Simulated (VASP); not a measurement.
Input of a VASP 6.6.1 run:

The input POSCAR:

```
IrS
1.0
    0.0000000000      2.6721059400      2.6721059400
    2.6721059400      0.0000000000      2.6721059400
    2.6721059400      2.6721059400      0.0000000000
Ir S
1 1
Direct
    0.0000000000      0.0000000000      0.0000000000
    0.5000000000      0.5000000000      0.5000000000
```

The input INCAR.step1:

```
SYSTEM = IrS
PREC = Accurate
ENCUT = 900
EDIFF = 1E-6
ISMEAR = -1
SIGMA = 0.05
LREAL = .False.
LASPH = .True.
NELM = 100
ALGO = Normal
ISIF = 2
LWAVE = .False.
LCHARG = .True.
LMAXMIX = 4
GGA = PE
NBANDS = 14
```

The input KPOINTS.step1:

```
Automatic mesh
0
Gamma
  9 9 9
  0 0 0
```

The input INCAR.step2:

```
SYSTEM = IrS
PREC = Accurate
ENCUT = 900
EDIFF = 1E-6
ISMEAR = 0
SIGMA = 0.05
LREAL = .False.
LASPH = .True.
NELM = 100
ALGO = Normal
ISIF = 2
LWAVE = .False.
LCHARG = .False.
LMAXMIX = 4
GGA = PE
NBANDS = 14
ICHARG = 11
```

KPOINTS.step2

```
path GXWKGLUWLK,UX
20
line-mode
reciprocal
 0.0000000000  0.0000000000  0.0000000000  G
 0.5000000000  0.0000000000  0.5000000000  X

 0.5000000000  0.0000000000  0.5000000000  X
 0.5000000000  0.2500000000  0.7500000000  W

 0.5000000000  0.2500000000  0.7500000000  W
 0.3750000000  0.3750000000  0.7500000000  K

 0.3750000000  0.3750000000  0.7500000000  K
 0.0000000000  0.0000000000  0.0000000000  G

 0.0000000000  0.0000000000  0.0000000000  G
 0.5000000000  0.5000000000  0.5000000000  L

 0.5000000000  0.5000000000  0.5000000000  L
 0.6250000000  0.2500000000  0.6250000000  U

 0.6250000000  0.2500000000  0.6250000000  U
 0.5000000000  0.2500000000  0.7500000000  W

 0.5000000000  0.2500000000  0.7500000000  W
 0.5000000000  0.5000000000  0.5000000000  L

 0.5000000000  0.5000000000  0.5000000000  L
 0.3750000000  0.3750000000  0.7500000000  K

 0.6250000000  0.2500000000  0.6250000000  U
 0.5000000000  0.0000000000  0.5000000000  X
```

Potentials or basis: VASP PAW PBE potentials, release 54 (Ir, S).

The run is started by

```sh
$ cat potpaw_PBE.54/Ir/POTCAR potpaw_PBE.54/S/POTCAR > POTCAR
$ cp INCAR.step1 INCAR
$ cp KPOINTS.step1 KPOINTS
$ mpirun -np 1 vasp_std > vasp.out
$ cp INCAR.step2 INCAR
$ cp KPOINTS.step2 KPOINTS
$ mpirun -np 1 vasp_std > vasp.out
```

Problem. What does it give for the band gap along the path?

Solution. None (metal or under the smearing width).

Levels at the corners of the path, in eV from the Fermi level:
| point | band 5 | band 6 | band 7 | band 8 | band 9 | band 10 | band 11 | band 12 |
| --- | --- | --- | --- | --- | --- | --- | --- | --- |
| Γ | -1.84 | -1.84 | -1.84 | -1.84 | -1.84 | 1.12 | 10.86 | 11.44 |
| X | -2.78 | -1.31 | -0.36 | -0.36 | -0.04 | 0.75 | 9.20 | 9.98 |
| X | -2.78 | -1.31 | -0.36 | -0.36 | -0.04 | 0.75 | 9.20 | 9.98 |
| W | -0.79 | -0.79 | -0.53 | -0.36 | -0.24 | 4.70 | 7.92 | 8.38 |
| W | -0.79 | -0.79 | -0.53 | -0.36 | -0.24 | 4.70 | 7.92 | 8.38 |
| K | -1.64 | -0.55 | -0.23 | -0.22 | 0.58 | 2.99 | 7.87 | 8.70 |
| K | -1.64 | -0.55 | -0.23 | -0.22 | 0.58 | 2.99 | 7.87 | 8.70 |
| Γ | -1.84 | -1.84 | -1.84 | -1.84 | -1.84 | 1.12 | 10.86 | 11.44 |
| Γ | -1.84 | -1.84 | -1.84 | -1.84 | -1.84 | 1.12 | 10.86 | 11.44 |
| L | -0.72 | -0.72 | -0.37 | 2.87 | 2.87 | 3.64 | 6.60 | 6.60 |
| L | -0.72 | -0.72 | -0.37 | 2.87 | 2.87 | 3.64 | 6.60 | 6.60 |
| U | -1.64 | -0.55 | -0.23 | -0.22 | 0.58 | 2.99 | 7.87 | 8.70 |
| U | -1.64 | -0.55 | -0.23 | -0.22 | 0.58 | 2.99 | 7.87 | 8.70 |
| W | -0.79 | -0.79 | -0.53 | -0.36 | -0.24 | 4.70 | 7.92 | 8.38 |
| W | -0.79 | -0.79 | -0.53 | -0.36 | -0.24 | 4.70 | 7.92 | 8.38 |
| L | -0.72 | -0.72 | -0.37 | 2.87 | 2.87 | 3.64 | 6.60 | 6.60 |
| L | -0.72 | -0.72 | -0.37 | 2.87 | 2.87 | 3.64 | 6.60 | 6.60 |
| K | -1.64 | -0.55 | -0.23 | -0.22 | 0.58 | 2.99 | 7.87 | 8.70 |
| U | -1.64 | -0.55 | -0.23 | -0.22 | 0.58 | 2.99 | 7.87 | 8.70 |
| X | -2.78 | -1.31 | -0.36 | -0.36 | -0.04 | 0.75 | 9.20 | 9.98 |

Caveat: the log is that of the step along the path at fixed density, whose energy, stress, charges and moments have no meaning; spin-orbit coupling is left out, which moves the levels of the heavy elements.

The PBE band structure behind this (2 atoms in its input) needed 83 s of wall time on one MPI rank of AMD EPYC 9R45 (Zen 5). The host was shared, so the time is rough.
